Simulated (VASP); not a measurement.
These are PBEsol GGA, VASP's PBE PAW potentials (set 64) (plane waves; VASP) values and carry that method's errors.

The input files of a VASP run:

KPOINTS:
```
Automatic
0
G
 4 5 5
```

INCAR:
```
SYSTEM = InP
PREC = Accurate
ENCUT = 500
EDIFF = 1E-6
NELM = 100
ALGO = Normal
LREAL = .FALSE.
LASPH = .TRUE.
ISMEAR = 0
SIGMA = 0.05
GGA = PS
LMAXMIX = 4
LWAVE = .FALSE.
LCHARG = .FALSE.
IBRION = 2
ISIF = 3
NSW = 30
EDIFFG = -0.01
LATTICE_CONSTRAINTS = .FALSE. .FALSE. .TRUE.
```

POSCAR:
```
InP
1
    5.6708897352     0.0000000000     0.0000000000
    0.0000000000     4.0434323993     0.0000000000
    0.0000000000     0.0000000000     4.2669646275
In P
2 2
Direct
  0.0052235484   0.0000000000   0.0000000000
  0.5052235484   0.5000000000   0.5000000000
  0.2447764516   0.0000000000   0.5000000000
  0.7447764516   0.5000000000   0.0000000000
```

POTCAR, in this order: In_d P (PBE.64 set). Program: vasp_std.

Output of the run:

File OSZICAR:
```
       N       E                     dE             d eps       ncg     rms          rms(c)
DAV:   1     0.298920725704E+03    0.29892E+03   -0.16453E+04  1188   0.181E+03
DAV:   2     0.110748450082E+02   -0.28785E+03   -0.28286E+03  1206   0.432E+02
DAV:   3    -0.178972441693E+02   -0.28972E+02   -0.28439E+02  1506   0.152E+02
DAV:   4    -0.190025769845E+02   -0.11053E+01   -0.11035E+01  1416   0.313E+01
DAV:   5    -0.190647854395E+02   -0.62208E-01   -0.62200E-01  1854   0.659E+00    0.820E+00
DAV:   6    -0.182842526049E+02    0.78053E+00   -0.17102E+00  1644   0.203E+01    0.463E+00
DAV:   7    -0.182201238946E+02    0.64129E-01   -0.65818E-01  1884   0.586E+00    0.158E+00
DAV:   8    -0.182126419709E+02    0.74819E-02   -0.88117E-02  1794   0.379E+00    0.599E-01
DAV:   9    -0.182117133273E+02    0.92864E-03   -0.13415E-02  1656   0.196E+00    0.238E-01
DAV:  10    -0.182117169869E+02   -0.36596E-05   -0.10854E-03  1780   0.406E-01    0.129E-01
DAV:  11    -0.182117569401E+02   -0.39953E-04   -0.39614E-04  1832   0.192E-01    0.947E-02
DAV:  12    -0.182117544059E+02    0.25342E-05   -0.42064E-05  1384   0.430E-02    0.279E-02
DAV:  13    -0.182117567490E+02   -0.23431E-05   -0.70780E-06  1236   0.152E-02    0.571E-03
DAV:  14    -0.182117556248E+02    0.11242E-05   -0.34937E-06  1142   0.108E-02    0.787E-03
DAV:  15    -0.182117557759E+02   -0.15108E-06   -0.29289E-07   774   0.432E-03
   1 F= -.18211756E+02 E0= -.18211756E+02  d E =-.182118E+02
```

File OUTCAR:
```
------------------------ aborting loop because EDIFF is reached ----------------------------------------
  FORCE on cell =-STRESS in cart. coord.  units (eV):
  Direction    XX          YY          ZZ          XY          YZ          ZX
  --------------------------------------------------------------------------------------
  Total        2.0055389      2.8099823     -0.0284160      0.0000000      0.0000000      0.0000000
  in kB       32.8413676     46.0143968     -0.4653213      0.0000000      0.0000000      0.0000000
  external PRESSURE =      26.1301477 kB  Pullay stress =       0.0000000 kB
  volume of cell :       97.84
      direct lattice vectors                 reciprocal lattice vectors
     5.670889735  0.000000000  0.000000000     0.176339172  0.000000000  0.000000000
     0.000000000  4.043432399  0.000000000     0.000000000  0.247314633  0.000000000
     0.000000000  0.000000000  4.266964628     0.000000000  0.000000000  0.234358634
  FREE ENERGIE OF THE ION-ELECTRON SYSTEM (eV)
  ---------------------------------------------------
  free  energy   TOTEN  =       -18.2117557759 eV

  energy  without entropy=      -18.2117557759  energy(sigma->0) =      -18.21175578

 reached required accuracy - stopping structural energy minimisation
```
(Selected blocks of OUTCAR.)

The compound is InP in the zinc blende structure. This cell models a (110) film as a strained bulk crystal without vacuum. The first two cell vectors lie in the plane and are held compressed by roughly 3 %; only the third may relax. The ratio of the two in-plane lengths isn't exactly the √2 of a cubic crystal, so measured from cubic zinc blende the two strains are not quite equal.
